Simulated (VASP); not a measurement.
# CsAuF3 (Pm-3m) in VASP: notebook

One crystal, CsAuF3, is run at these levels: PBEsol; tasks: single point, relaxation of cell and atoms.

Everything below comes from runs of VASP 6.6.1. Logs are shortened: lines on timing, memory, paths and dates and some standing lists are left out, and cuts for length are marked.

### 1 The structure

The structure is cubic, space group Pm-3m (No. 221). Conventional cell: a = 4.449 Å, b = 4.449 Å, c = 4.449 Å, α = 90.00°, β = 90.00°, γ = 90.00°. Cs (site symmetry m-3m) has 12 F at 3.15 Å as nearest neighbours. Around Au (site symmetry m-3m) lie 6 F at 2.22 Å. F (site symmetry 4/mmm) has 2 Au at 2.22 Å as nearest neighbours.

The cell was built by a generator and needn't be a form met in nature.

### 2 Single point, PBEsol

The input, INCAR:

```
ALGO = Normal
EDIFF = 1E-6
ENCUT = 520
GGA = PS
ISIF = 2
ISMEAR = 0
LASPH = True
LCHARG = False
LREAL = False
LWAVE = False
NBANDS = 28
NELM = 100
PREC = Accurate
SIGMA = 0.05
```

The input, KPOINTS:

```
k-points
0
Gamma
  5 5 5
```

The input, POSCAR:

```
CsAuF3
1.0
    4.4486707902      0.0000000000      0.0000000000
    0.0000000000      4.4486707902      0.0000000000
    0.0000000000      0.0000000000      4.4486707902
Cs Au F
1 1 3
Direct
    0.0000000000      0.0000000000      0.0000000000
    0.5000000000      0.5000000000      0.5000000000
    0.5000000000      0.5000000000      0.0000000000
    0.0000000000      0.5000000000      0.5000000000
    0.5000000000      0.0000000000      0.5000000000
```

Potentials or basis: VASP PAW PBE potentials, release 64 (Cs_sv, Au, F).

The run is started by

```console
$ cat potpaw_PBE.64/Cs_sv/POTCAR potpaw_PBE.64/Au/POTCAR potpaw_PBE.64/F/POTCAR > POTCAR
$ mpirun -np 1 vasp_std > vasp.out
```

OUTCAR:

```text
EDIFF = 1E-6
   ENCUT = 520
   GGA = PS
   ISIF = 2
   ISMEAR = 0
   LASPH = True
   LREAL = False
   NELM = 100
   PREC = Accurate

 ion  position               nearest neighbor table
   1  0.000  0.000  0.000-
   2  0.500  0.500  0.500-   3 2.22   4 2.22   5 2.22   3 2.22   5 2.22   4 2.22
   3  0.500  0.500  0.000-   2 2.22   2 2.22
   4  0.000  0.500  0.500-   2 2.22   2 2.22
   5  0.500  0.000  0.500-   2 2.22   2 2.22

  LATTYP: Found a simple cubic cell.
 ALAT       =     4.4486707902

  Lattice vectors:

 A1 = (   4.4486707902,   0.0000000000,   0.0000000000)
 A2 = (   0.0000000000,   4.4486707902,   0.0000000000)
 A3 = (   0.0000000000,   0.0000000000,   4.4486707902)

Analysis of symmetry for initial positions (statically):
=====================================================================
 Subroutine PRICEL returns:
 Original cell was already a primitive cell.

 Routine SETGRP: Setting up the symmetry group for a
 simple cubic supercell.

 Subroutine GETGRP returns: Found 48 space group operations
 (whereof 48 operations were pure point group operations)
 out of a pool of 48 trial point group operations.

The static configuration has the point symmetry O_h .

Analysis of symmetry for dynamics (positions and initial velocities):
=====================================================================
 Subroutine PRICEL returns:
 Original cell was already a primitive cell.

 Routine SETGRP: Setting up the symmetry group for a
 simple cubic supercell.

 Subroutine GETGRP returns: Found 48 space group operations
 (whereof 48 operations were pure point group operations)
 out of a pool of 48 trial point group operations.

The dynamic configuration has the point symmetry O_h .

 Subroutine INISYM returns: Found 48 space group operations
 (whereof 48 operations are pure point group operations),
 and found     1 'primitive' translations

----------------------------------------------------------------------------------------

                                     Primitive cell

  volume of cell :      88.0422

  direct lattice vectors                    reciprocal lattice vectors
     4.448670790  0.000000000  0.000000000     0.224786245  0.000000000  0.000000000
     0.000000000  4.448670790  0.000000000     0.000000000  0.224786245  0.000000000
     0.000000000  0.000000000  4.448670790     0.000000000  0.000000000  0.224786245

  length of vectors
     4.448670790  4.448670790  4.448670790     0.224786245  0.224786245  0.224786245

  position of ions in fractional coordinates (direct lattice)
     0.000000000  0.000000000  0.000000000
     0.500000000  0.500000000  0.500000000
     0.500000000  0.500000000  0.000000000
     0.000000000  0.500000000  0.500000000
     0.500000000  0.000000000  0.500000000

  ion indices of the primitive-cell ions
   primitive index   ion index
                 1           1
                 2           2
                 3           3
                 4           4
                 5           5

----------------------------------------------------------------------------------------

 KPOINTS: k-points

Automatic generation of k-mesh.
 Grid dimensions read from file:
 generate k-points for:    5    5    5

 Generating k-lattice:

  Cartesian coordinates                     Fractional coordinates (reciprocal lattice)
     0.044957249  0.000000000  0.000000000     0.200000000  0.000000000  0.000000000
     0.000000000  0.044957249  0.000000000     0.000000000  0.200000000  0.000000000
     0.000000000  0.000000000  0.044957249     0.000000000  0.000000000  0.200000000

  Length of vectors
     0.044957249  0.044957249  0.044957249

  Shift w.r.t. Gamma in fractional coordinates (k-lattice)
     0.000000000  0.000000000  0.000000000

 Subroutine IBZKPT returns following result:
 ===========================================

 Found     10 irreducible k-points:

 Following reciprocal coordinates:
            Coordinates               Weight
  0.000000  0.000000  0.000000      1.000000
  0.200000  0.000000  0.000000      6.000000
  0.400000  0.000000  0.000000      6.000000
  0.200000  0.200000  0.000000     12.000000
  0.400000  0.200000  0.000000     24.000000
  0.400000  0.400000  0.000000     12.000000
  0.200000  0.200000  0.200000      8.000000
  0.400000  0.200000  0.200000     24.000000
  0.400000  0.400000  0.200000     24.000000
  0.400000  0.400000  0.400000      8.000000
   k-points           NKPTS =     10   k-points in BZ     NKDIM =     10   number of bands    NBANDS=     28
   number of dos      NEDOS =    301   number of ions     NIONS =      5
   total plane-waves  NPLWV =  46656
   dimension x,y,z NGX =    36 NGY =   36 NGZ =   36
   dimension x,y,z NGXF=    72 NGYF=   72 NGZF=   72
   ions per type =               1   1   3
   NGX,Y,Z   is equivalent  to a cutoff of  13.45, 13.45, 13.45 a.u.
   NGXF,Y,Z  is equivalent  to a cutoff of  26.91, 26.91, 26.91 a.u.
 SYSTEM =  unknown system
   PREC   = accura    normal or accurate (medium, high low for compatibility)
   ISTART =      0    job   : 0-new  1-cont  2-samecut
   ICHARG =      2    charge: 1-file 2-atom 10-const
   ISPIN  =      1    spin polarized calculation?
   LNONCOLLINEAR =      F non collinear calculations
   LSORBIT =      F    spin-orbit coupling
   LASPH  =      T    aspherical Exc in radial PAW
   ENCUT  =  520.0 eV  38.22 Ry    6.18 a.u.   8.27  8.27  8.27*2*pi/ulx,y,z
   NELM   =    100;   NELMIN=  2; NELMDL= -5     # of ELM steps
   EDIFF  = 0.1E-05   stopping-criterion for ELM
   LREAL  =      F    real-space projection
   EDIFFG = 0.1E-04   stopping-criterion for IOM
   NSW    =      0    number of steps for IOM
   IBRION =     -1    ionic relax: 0-MD 1-quasi-New 2-CG
   NFREE  =      0    steps in history (QN), initial steepest desc. (CG)
   ISIF   =      2    stress and relaxation
   ISYM   =      2    0-nonsym 1-usesym 2-fastsym
   POTIM  = 0.5000    time-step for ionic-motion
   TEBEG  =    0.0;   TEEND  =   0.0 temperature during run
   PSTRESS=    0.0 pullay stress
   NELECT =      41.0000    total number of electrons
   NUPDOWN=      -1.0000    fix difference up-down
   EMIN   =  10.00;   EMAX   =-10.00  energy-range for DOS
   EFERMI =   0.00;   METHOD = LEGACY
   ISMEAR =     0;   SIGMA  =   0.05  broadening in eV -4-tet -1-fermi 0-gaus
   EFERMI_NEDOS =   21; number of points for ismear=-14 and -15
   IALGO  =     38    algorithm
   IMIX   =      4    mixing-type and parameters
     AMIX     =   0.40;   BMIX     =  1.00
     AMIX_MAG =   1.60;   BMIX_MAG =  1.00
  volume/ion in A,a.u.               =      17.61       118.83
  Fermi-wavevector in a.u.,A,eV,Ry     =   1.268934  2.397938 21.908027  1.610195
  Thomas-Fermi vector in A             =   2.402003
   LORBIT       =      0    0 simple, 1 ext, 2 COOP (PROOUT), +10 PAW based schemes
   GGA     = PS    functional components
   LHFCALC =     F    Hartree Fock is set to
   AEXX    =    0.0000 exact exchange contribution
   IVDW    =     0    specifies the selected vdW correction
   LEPSILON=     F    determine dielectric tensor
   LRPA    =     F    only Hartree local field effects (RPA)
 non-spin polarized calculation
 Gauss-broadening in eV      SIGMA  =   0.05
  energy-cutoff  :      520.00
  volume of cell :       88.04
 maximum number of plane-waves:      2393
 NGX is ok and might be reduce to    36
   NGX = 17   NGY = 17   NGZ = 17

 number of electron      40.9999981 magnetization

 Free energy of the ion-electron system (eV)
  ---------------------------------------------------
  ext. energy  EPLUGINS =         0.00000000
  ---------------------------------------------------
  free energy    TOTEN  =       -18.97038375 eV

  energy without entropy =      -18.96503413  energy(sigma->0) =      -18.96770894

 E-fermi :   1.8413     XC(G=0):  -9.9900

 val. band max:        1.8356965049   @ k =   0.4000   0.2000   0.2000
 cond. band min:       2.5950016001   @ k =   0.4000   0.4000   0.4000
 fundamental gap:      0.7593050952
 Fermi energy:         1.8412582793

 k-point     1 :       0.0000    0.0000    0.0000
  band No.  band energies     occupation
      1     -20.7790      2.00000
      2     -20.4247      2.00000
      3     -20.4247      2.00000
      4     -17.8162      2.00000
      5      -5.0047      2.00000
      6      -5.0047      2.00000
[... 20 lines left out ...]
     27      10.7188      0.00000
     28      10.7188      0.00000

 k-point     2 :       0.2000    0.0000    0.0000
  band No.  band energies     occupation
      1     -20.7320      2.00000
      2     -20.4267      2.00000
      3     -20.4243      2.00000
      4     -17.8305      2.00000
      5      -5.0337      2.00000
      6      -4.9375      2.00000
[... 20 lines left out ...]
     27      10.3561      0.00000
     28      10.7104      0.00000

 k-point     3 :       0.4000    0.0000    0.0000
  band No.  band energies     occupation
      1     -20.6434      2.00000
      2     -20.4411      2.00000
      3     -20.4226      2.00000
      4     -17.8537      2.00000
      5      -5.1569      2.00000
      6      -4.8147      2.00000
[... 20 lines left out ...]
     27      10.6961      0.00000
     28      11.2888      0.00000

 k-point     4 :       0.2000    0.2000    0.0000
  band No.  band energies     occupation
      1     -20.6881      2.00000
      2     -20.4246      2.00000
      3     -20.4241      2.00000
      4     -17.8410      2.00000
      5      -5.0678      2.00000
      6      -4.9353      2.00000
[... 144 lines left out ...]
     27      10.7767      0.00000
     28      11.1490      0.00000

 k-point     9 :       0.4000    0.4000    0.2000
  band No.  band energies     occupation
      1     -20.5073      2.00000
      2     -20.4215      2.00000
      3     -20.4207      2.00000
      4     -17.8555      2.00000
      5      -5.3102      2.00000
      6      -5.2927      2.00000
[... 20 lines left out ...]
     27      11.3800      0.00000
     28      11.4163      0.00000

 k-point    10 :       0.4000    0.4000    0.4000
  band No.  band energies     occupation
      1     -20.4483      2.00000
      2     -20.4176      2.00000
      3     -20.4176      2.00000
      4     -17.8397      2.00000
      5      -5.5173      2.00000
      6      -5.5173      2.00000
[... 20 lines left out ...]
     27      11.4901      0.00000
     28      12.0532      0.00000

------------------------ aborting loop because EDIFF is reached ----------------------------------------

  FORCE on cell =-STRESS in cart. coord.  units (eV):
  Direction    XX          YY          ZZ          XY          YZ          ZX
  --------------------------------------------------------------------------------------
  -------------------------------------------------------------------------------------
  Total        0.2953301      0.2953301      0.2953301      0.0000000      0.0000000      0.0000000
  in kB        5.3743690      5.3743690      5.3743690      0.0000000      0.0000000      0.0000000
  external PRESSURE =       5.3743690 kB  Pullay stress =       0.0000000 kB

 VOLUME and BASIS-vectors are now :
 -----------------------------------------------------------------------------
  energy-cutoff  :      520.00
  volume of cell :       88.04
      direct lattice vectors                 reciprocal lattice vectors
     4.448670790  0.000000000  0.000000000     0.224786245  0.000000000  0.000000000
     0.000000000  4.448670790  0.000000000     0.000000000  0.224786245  0.000000000
     0.000000000  0.000000000  4.448670790     0.000000000  0.000000000  0.224786245

 POSITION                                       TOTAL-FORCE (eV/Angst)
 -----------------------------------------------------------------------------------
      0.00000      0.00000      0.00000         0.000000      0.000000      0.000000
      2.22434      2.22434      2.22434         0.000000      0.000000      0.000000
      2.22434      2.22434      0.00000         0.000000      0.000000      0.000000
      0.00000      2.22434      2.22434         0.000000      0.000000      0.000000
      2.22434      0.00000      2.22434         0.000000      0.000000      0.000000
 -----------------------------------------------------------------------------------
    total drift:                                0.000000      0.000000      0.000000

  FREE ENERGIE OF THE ION-ELECTRON SYSTEM (eV)
  ---------------------------------------------------
  free  energy   TOTEN  =       -18.9703837455 eV

  energy  without entropy=      -18.9650341277  energy(sigma->0) =      -18.96770894
```

It took 9.7 s on 1 thread of Intel Xeon 6975P-C (Granite Rapids), shared host; peak memory 0.21 GiB.

What came out:

- Free energy: -18.9704 eV
- Pressure: 0.5 GPa
- Band gap on the k mesh: none (metal or under the smearing width)

Levels at points of the mesh, in eV from the Fermi level:
```
           k point  band 19  band 20  band 21  band 22  band 23  band 24
(0.00, 0.00, 0.00)    -2.81    -2.16    -2.16     1.07     5.78     5.78
```

Caveat: the PAW data sets were made with another functional, which shifts forces and pressure a little; an odd number of electrons without spin polarisation forces a metal; a magnetic or distorted state may lie lower. The run has no spin-orbit coupling, so splittings on Au, Cs are missing.

(Continued in part 2 of 3.)
